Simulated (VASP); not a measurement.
# TeMoS in VASP: further runs

Runs on TeMoS. Level: PBE+D3(BJ). Tasks: single point.

All numbers are computed with VASP 6.6.1; they aren't measurements. Logs are shortened: lines on timing, memory, paths and dates and some standing lists are left out, and cuts for length are marked.

### Step 1. The slab as given

The cell holds a slab with vacuum, 3 atoms: a = 3.278 Å, b = 3.278 Å, c = 32.000 Å, α = 90.00°, β = 90.00°, γ = 120.00°.

The cell was built by a generator and needn't be a form met in nature.

### Step 2. Single point, PBE+D3(BJ)

The input, INCAR:

```
PREC     = Accurate       # precision mode
ENCUT    = 520            # plane-wave cutoff, eV
EDIFF    = 1E-6           # SCF threshold, eV
ISMEAR   = 0              # smearing method
SIGMA    = 0.02           # smearing width, eV
LREAL    = False          # projectors in reciprocal space
LASPH    = True           # aspherical terms in the spheres
NELM     = 100            # most SCF steps
ALGO     = Fast           # electronic algorithm
ISIF     = 2              # what is computed and relaxed
LWAVE    = False          # write WAVECAR
LCHARG   = False          # write CHGCAR
LDIPOL   = True         
IDIPOL   = 3            
DIPOL    = 0.5 0.5 0.500
GGA      = PE             # functional
IVDW     = 12             # dispersion correction
NBANDS   = 20             # bands
```

The input, KPOINTS:

```
Automatic mesh
0
Gamma
  12 12 1
```

The input, POSCAR:

```
TeMoS
1.0
    3.2776225630      0.0000000000      0.0000000000
   -1.6388112815      2.8385044036      0.0000000000
    0.0000000000      0.0000000000     32.0000000000
Mo S Te
1 1 1
Direct
    0.0000000000      0.0000000000      0.5056750048
    0.3333333333      0.6666666667      0.5519165772
    0.6666666667      0.3333333333      0.4424084180
```

Potentials or basis: VASP PAW PBE potentials, release 64 (Mo_sv, S, Te).

Started as:

```console
cat potpaw_PBE.64/Mo_sv/POTCAR potpaw_PBE.64/S/POTCAR potpaw_PBE.64/Te/POTCAR > POTCAR
mpirun -np 1 vasp_std > vasp.out
```

OUTCAR:

```text
PREC = Accurate
   ENCUT = 520
   EDIFF = 1E-6
   ISMEAR = 0
   LREAL = False
   LASPH = True
   NELM = 100
   ISIF = 2
   GGA = PE
   IVDW = 12
 IVDW          = 12

 ion  position               nearest neighbor table
   1  0.000  0.000  0.506-   2 2.40   2 2.40   2 2.40   3 2.77   3 2.77   3 2.77
   2  0.333  0.667  0.552-   1 2.40   1 2.40   1 2.40
   3  0.667  0.333  0.442-   1 2.77   1 2.77   1 2.77

  LATTYP: Found a hexagonal cell.
 ALAT       =     3.2776225630
 C/A-ratio  =     9.7631741864

  Lattice vectors:

 A1 = (   3.2776225630,   0.0000000000,   0.0000000000)
 A2 = (  -1.6388112815,   2.8385044036,   0.0000000000)
 A3 = (   0.0000000000,   0.0000000000,  32.0000000000)

Analysis of symmetry for initial positions (statically):
=====================================================================
 Subroutine PRICEL returns:
 Original cell was already a primitive cell.

 Routine SETGRP: Setting up the symmetry group for a
 hexagonal supercell.

 Subroutine GETGRP returns: Found  6 space group operations
 (whereof  6 operations were pure point group operations)
 out of a pool of 24 trial point group operations.

The static configuration has the point symmetry C_3v.

Analysis of symmetry for dynamics (positions and initial velocities):
=====================================================================
 Subroutine PRICEL returns:
 Original cell was already a primitive cell.

 Routine SETGRP: Setting up the symmetry group for a
 hexagonal supercell.

 Subroutine GETGRP returns: Found  6 space group operations
 (whereof  6 operations were pure point group operations)
 out of a pool of 24 trial point group operations.

The dynamic configuration has the point symmetry C_3v.

 Subroutine INISYM returns: Found  6 space group operations
 (whereof  6 operations are pure point group operations),
 and found     1 'primitive' translations

----------------------------------------------------------------------------------------

                                     Primitive cell

  volume of cell :     297.7135

  direct lattice vectors                    reciprocal lattice vectors
     3.277622563  0.000000000  0.000000000     0.305099193  0.176149101  0.000000000
    -1.638811281  2.838504404  0.000000000     0.000000000  0.352298203  0.000000000
     0.000000000  0.000000000 32.000000000     0.000000000  0.000000000  0.031250000

  length of vectors
     3.277622563  3.277622563 32.000000000     0.352298203  0.352298203  0.031250000

  position of ions in fractional coordinates (direct lattice)
     0.000000000  0.000000000  0.505675005
     0.333333333  0.666666667  0.551916577
     0.666666667  0.333333333  0.442408418

  ion indices of the primitive-cell ions
   primitive index   ion index
                 1           1
                 2           2
                 3           3

----------------------------------------------------------------------------------------

 KPOINTS: Automatic mesh

Automatic generation of k-mesh.
 Grid dimensions read from file:
 generate k-points for:   12   12    1

 Generating k-lattice:

  Cartesian coordinates                     Fractional coordinates (reciprocal lattice)
     0.025424933  0.014679092  0.000000000     0.083333333 -0.000000000  0.000000000
     0.000000000  0.029358184  0.000000000     0.000000000  0.083333333  0.000000000
     0.000000000  0.000000000  0.031250000     0.000000000  0.000000000  1.000000000

  Length of vectors
     0.029358184  0.029358184  0.031250000

  Shift w.r.t. Gamma in fractional coordinates (k-lattice)
     0.000000000  0.000000000  0.000000000

 Subroutine IBZKPT returns following result:
 ===========================================

 Found     19 irreducible k-points:

 Following reciprocal coordinates:
            Coordinates               Weight
  0.000000  0.000000  0.000000      1.000000
  0.083333  0.000000  0.000000      6.000000
  0.166667 -0.000000  0.000000      6.000000
  0.250000 -0.000000  0.000000      6.000000
  0.333333  0.000000  0.000000      6.000000
  0.416667  0.000000  0.000000      6.000000
[... 11 lines left out ...]
  0.333333  0.250000  0.000000     12.000000
  0.333333  0.333333  0.000000      2.000000
   k-points           NKPTS =     19   k-points in BZ     NKDIM =     19   number of bands    NBANDS=     20
   number of dos      NEDOS =    301   number of ions     NIONS =      3
   total plane-waves  NPLWV = 138240
   dimension x,y,z NGX =    24 NGY =   24 NGZ =  240
   dimension x,y,z NGXF=    48 NGYF=   48 NGZF=  480
   ions per type =               1   1   1
   NGX,Y,Z   is equivalent  to a cutoff of  12.17, 12.17, 12.47 a.u.
   NGXF,Y,Z  is equivalent  to a cutoff of  24.35, 24.35, 24.94 a.u.
 SYSTEM =  unknown system
   PREC   = accura    normal or accurate (medium, high low for compatibility)
   ISTART =      0    job   : 0-new  1-cont  2-samecut
   ICHARG =      2    charge: 1-file 2-atom 10-const
   ISPIN  =      1    spin polarized calculation?
   LNONCOLLINEAR =      F non collinear calculations
   LSORBIT =      F    spin-orbit coupling
   LASPH  =      T    aspherical Exc in radial PAW
   ENCUT  =  520.0 eV  38.22 Ry    6.18 a.u.   6.09  6.09 59.50*2*pi/ulx,y,z
   NELM   =    100;   NELMIN=  2; NELMDL= -5     # of ELM steps
   EDIFF  = 0.1E-05   stopping-criterion for ELM
   LREAL  =      F    real-space projection
   EDIFFG = 0.1E-04   stopping-criterion for IOM
   NSW    =      0    number of steps for IOM
   IBRION =     -1    ionic relax: 0-MD 1-quasi-New 2-CG
   NFREE  =      0    steps in history (QN), initial steepest desc. (CG)
   ISIF   =      2    stress and relaxation
   ISYM   =      2    0-nonsym 1-usesym 2-fastsym
   POTIM  = 0.5000    time-step for ionic-motion
   TEBEG  =    0.0;   TEEND  =   0.0 temperature during run
   PSTRESS=    0.0 pullay stress
   NELECT =      26.0000    total number of electrons
   NUPDOWN=      -1.0000    fix difference up-down
   EMIN   =  10.00;   EMAX   =-10.00  energy-range for DOS
   EFERMI =   0.00;   METHOD = LEGACY
   ISMEAR =     0;   SIGMA  =   0.02  broadening in eV -4-tet -1-fermi 0-gaus
   EFERMI_NEDOS =   21; number of points for ismear=-14 and -15
   IALGO  =     68    algorithm
   IMIX   =      4    mixing-type and parameters
     AMIX     =   0.40;   BMIX     =  1.00
     AMIX_MAG =   1.60;   BMIX_MAG =  1.00
  volume/ion in A,a.u.               =      99.24       669.69
  Fermi-wavevector in a.u.,A,eV,Ry     =   0.726329  1.372562  7.177797  0.527553
  Thomas-Fermi vector in A             =   1.817274
   LORBIT       =      0    0 simple, 1 ext, 2 COOP (PROOUT), +10 PAW based schemes
   GGA     = PE    functional components
   LHFCALC =     F    Hartree Fock is set to
   AEXX    =    0.0000 exact exchange contribution
   IVDW    =    12    specifies the selected vdW correction
   LEPSILON=     F    determine dielectric tensor
   LRPA    =     F    only Hartree local field effects (RPA)
 non-spin polarized calculation
 RMM-DIIS sequential band-by-band and
 Gauss-broadening in eV      SIGMA  =   0.02
  energy-cutoff  :      520.00
  volume of cell :      297.71
 maximum number of plane-waves:      8088
   NGX = 13   NGY = 13   NGZ =119

 number of electron      26.0000001 magnetization

 dipolmoment           0.000000      0.000000      0.068171 electrons x Angstroem

 Free energy of the ion-electron system (eV)
  ---------------------------------------------------
  ext. energy  EPLUGINS =         0.00000000
  ---------------------------------------------------
  free energy    TOTEN  =       -19.24642017 eV

  energy without entropy =      -19.24642017  energy(sigma->0) =      -19.24642017

 E-fermi :  -1.9367     XC(G=0):  -2.6226

 val. band max:       -2.0593108511   @ k =   0.3333   0.3333   0.0000
 cond. band min:      -1.7168438398   @ k =   0.2500   0.2500   0.0000
 fundamental gap:      0.3424670114
 Fermi energy:        -1.9367039445

 k-point     1 :       0.0000    0.0000    0.0000
  band No.  band energies     occupation
      1     -63.2487      2.00000
      2     -37.3774      2.00000
      3     -37.2415      2.00000
      4     -37.2415      2.00000
      5     -16.1214      2.00000
      6     -15.2604      2.00000
[... 12 lines left out ...]
     19       2.3363      0.00000
     20       3.0514      0.00000

 k-point     2 :       0.0833    0.0000    0.0000
  band No.  band energies     occupation
      1     -63.2470      2.00000
      2     -37.3739      2.00000
      3     -37.2599      2.00000
      4     -37.2457      2.00000
      5     -16.0142      2.00000
      6     -15.1928      2.00000
[... 12 lines left out ...]
     19       2.4125      0.00000
     20       3.1354      0.00000

 k-point     3 :       0.1667   -0.0000    0.0000
  band No.  band energies     occupation
      1     -63.2424      2.00000
      2     -37.3644      2.00000
      3     -37.3098      2.00000
      4     -37.2574      2.00000
      5     -15.7158      2.00000
      6     -14.9845      2.00000
[... 12 lines left out ...]
     19       2.7952      0.00000
     20       3.5249      0.00000

 k-point     4 :       0.2500   -0.0000    0.0000
  band No.  band energies     occupation
      1     -63.2361      2.00000
      2     -37.3793      2.00000
      3     -37.3493      2.00000
      4     -37.2733      2.00000
      5     -15.3179      2.00000
      6     -14.5997      2.00000
[... 314 lines left out ...]
 k-point    18 :       0.3333    0.2500    0.0000
  band No.  band energies     occupation
      1     -63.2212      2.00000
      2     -37.4636      2.00000
      3     -37.3850      2.00000
      4     -37.3186      2.00000
      5     -14.5213      2.00000
      6     -12.7132      2.00000
[... 12 lines left out ...]
     19       4.8535      0.00000
     20       5.2250      0.00000

 k-point    19 :       0.3333    0.3333    0.0000
  band No.  band energies     occupation
      1     -63.2204      2.00000
      2     -37.4366      2.00000
      3     -37.4232      2.00000
      4     -37.3168      2.00000
      5     -14.4741      2.00000
      6     -12.5571      2.00000
[... 12 lines left out ...]
     19       4.8653      0.00000
     20       5.4952      0.00000

------------------------ aborting loop because EDIFF is reached ----------------------------------------

 vacuum level on the upper side and lower side of the slab       (xc-potential included)         0.645        -0.659

 Edisp (eV)   -1.10329

 E8    (eV) :    -0.5107

  FORCE on cell =-STRESS in cart. coord.  units (eV):
  Direction    XX          YY          ZZ          XY          YZ          ZX
  --------------------------------------------------------------------------------------
  -------------------------------------------------------------------------------------
  Total      -0.02085    -0.02085    -0.00054    -0.00000    -0.00000     0.00000
  in kB      -0.11218    -0.11218    -0.00291    -0.00000    -0.00000     0.00000
  external pressure =       -0.08 kB  Pullay stress =        0.00 kB

 VOLUME and BASIS-vectors are now :
 -----------------------------------------------------------------------------
  energy-cutoff  :      520.00
  volume of cell :      297.71
      direct lattice vectors                 reciprocal lattice vectors
     3.277622563  0.000000000  0.000000000     0.305099193  0.176149101  0.000000000
    -1.638811281  2.838504404  0.000000000     0.000000000  0.352298203  0.000000000
     0.000000000  0.000000000 32.000000000     0.000000000  0.000000000  0.031250000

 POSITION                                       TOTAL-FORCE (eV/Angst)
 -----------------------------------------------------------------------------------
      0.00000      0.00000     16.18160         0.000000      0.000000      0.011907
     -0.00000      1.89234     17.66133        -0.000000     -0.000000     -0.002047
      1.63881      0.94617     14.15707         0.000000     -0.000000     -0.009860
 -----------------------------------------------------------------------------------
    total drift:                               -0.000000     -0.000000      0.000176

  FREE ENERGIE OF THE ION-ELECTRON SYSTEM (eV)
  ---------------------------------------------------
  free  energy   TOTEN  =       -20.3497082690 eV

  energy  without entropy=      -20.3497082690  energy(sigma->0) =      -20.34970827

 vacuum level on the upper side and lower side of the slab         3.420         2.094
```

It took 2.6 min on 1 thread of Intel Xeon Platinum 8488C (Sapphire Rapids), shared host; peak memory 0.43 GiB.

Results:

- Free energy: -20.3497 eV
- Largest force: 0.012 eV/Å
- Band gap on the k mesh: 0.34 eV, indirect (least direct gap 0.56 eV)
- Dispersion energy per atom: -0.368 eV

Forces on the atoms (eV/Å):
```
Mo   0.000  0.000  0.012
S    0.000  0.000 -0.002
Te   0.000  0.000 -0.010
```

Levels at points of the mesh, in eV from the valence-band top:
| k point | band 11 | band 12 | band 13 | band 14 | band 15 | band 16 |
| --- | --- | --- | --- | --- | --- | --- |
| (0.00, 0.00, 0.00) | -0.45 | -0.45 | -0.41 | 1.56 | 1.56 | 3.38 |
| (0.50, 0.00, 0.00) | -2.65 | -1.41 | -0.42 | 1.43 | 1.44 | 3.38 |

Caveat: spin-orbit coupling is left out, which moves the levels of the heavy elements.

### Step 3. Single point, PBE+D3(BJ)

The input, INCAR:

```
SYSTEM = TeMoS
  PREC = Accurate
  ENCUT = 520
  EDIFF = 1E-6
  ISMEAR = 0
  SIGMA = 0.02
  LREAL = .FALSE.
  LASPH = .TRUE.
  NELM = 100
  ALGO = Normal
  ISIF = 2
  LWAVE = .FALSE.
  LCHARG = .FALSE.
  LDIPOL = .TRUE.
  IDIPOL = 3
  DIPOL = 0.5 0.5 0.500
  GGA = PE
  IVDW = 12
  NBANDS = 20
```

The input, KPOINTS:

```
regular mesh
0
G
  12 12 1
  0 0 0
```

The input, POSCAR:

```
TeMoS
1.0
    3.2766208491      0.0000000000      0.0000000000
   -1.6383104245      2.8376368939      0.0000000000
    0.0000000000      0.0000000000     32.0000000000
Mo S Te
1 1 1
Direct
    0.0000000000      0.0000000000      0.5056414139
    0.3333333333      0.6666666667      0.5519377130
    0.6666666667      0.3333333333      0.4424208731
```

Potentials or basis: VASP PAW PBE potentials, release 64 (Mo_sv, S, Te).

Started as:

```console
cat potpaw_PBE.64/Mo_sv/POTCAR potpaw_PBE.64/S/POTCAR potpaw_PBE.64/Te/POTCAR > POTCAR
mpirun -np 1 vasp_std > vasp.out
```

OUTCAR:

```text
SYSTEM = TeMoS
   PREC = Accurate
   ENCUT = 520
   EDIFF = 1E-6
   ISMEAR = 0
   LREAL = .FALSE.
   LASPH = .TRUE.
   NELM = 100
   ISIF = 2
   GGA = PE
   IVDW = 12
 IVDW          = 12

 ion  position               nearest neighbor table
   1  0.000  0.000  0.506-   2 2.40   2 2.40   2 2.40   3 2.77   3 2.77   3 2.77
   2  0.333  0.667  0.552-   1 2.40   1 2.40   1 2.40
   3  0.667  0.333  0.442-   1 2.77   1 2.77   1 2.77

  LATTYP: Found a hexagonal cell.
 ALAT       =     3.2766208491
 C/A-ratio  =     9.7661589405

  Lattice vectors:

[... 631 lines left out ...]
  --------------------------------------------------------------------------------------
  -------------------------------------------------------------------------------------
  Total       0.00163     0.00163     0.01320     0.00000    -0.00000     0.00000
  in kB       0.00880     0.00880     0.07108     0.00000    -0.00000     0.00000
  external pressure =        0.03 kB  Pullay stress =        0.00 kB

 VOLUME and BASIS-vectors are now :
 -----------------------------------------------------------------------------
  energy-cutoff  :      520.00
  volume of cell :      297.53
      direct lattice vectors                 reciprocal lattice vectors
     3.276620849  0.000000000  0.000000000     0.305192467  0.176202953  0.000000000
    -1.638310424  2.837636894  0.000000000     0.000000000  0.352405906  0.000000000
     0.000000000  0.000000000 32.000000000     0.000000000  0.000000000  0.031250000

 POSITION                                       TOTAL-FORCE (eV/Angst)
 -----------------------------------------------------------------------------------
      0.00000      0.00000     16.18053         0.000000     -0.000000      0.042723
     -0.00000      1.89176     17.66201         0.000000      0.000000     -0.015970
      1.63831      0.94588     14.15747         0.000000     -0.000000     -0.026753
 -----------------------------------------------------------------------------------
    total drift:                               -0.000000     -0.000000      0.000007

  FREE ENERGIE OF THE ION-ELECTRON SYSTEM (eV)
  ---------------------------------------------------
  free  energy   TOTEN  =       -20.3496576308 eV

  energy  without entropy=      -20.3496576308  energy(sigma->0) =      -20.34965763

 vacuum level on the upper side and lower side of the slab         3.422         2.096
```

Wall time 2.8 min (1 thread of Intel Xeon Platinum 8488C (Sapphire Rapids), shared host); peak memory 0.45 GiB.

Results:

```yaml
Free_energy: -20.3497 eV
Largest_force: 0.043 eV/Å
Band_gap_on_the_k_mesh: 0.34 eV, indirect (least direct gap 0.56 eV)
Dispersion_energy_per_atom: -0.368 eV
```

Forces in eV/Å, atoms in the order of the input:
```
Mo   0.000  0.000  0.043
S    0.000  0.000 -0.016
Te   0.000  0.000 -0.027
```

Levels at points of the mesh, in eV from the valence-band top:
| k point | band 11 | band 12 | band 13 | band 14 | band 15 | band 16 |
| --- | --- | --- | --- | --- | --- | --- |
| (0.00, 0.00, 0.00) | -0.45 | -0.45 | -0.42 | 1.56 | 1.56 | 3.38 |
| (0.50, 0.00, 0.00) | -2.65 | -1.41 | -0.43 | 1.44 | 1.44 | 3.38 |

Caveat: spin-orbit coupling is left out, which moves the levels of the heavy elements.
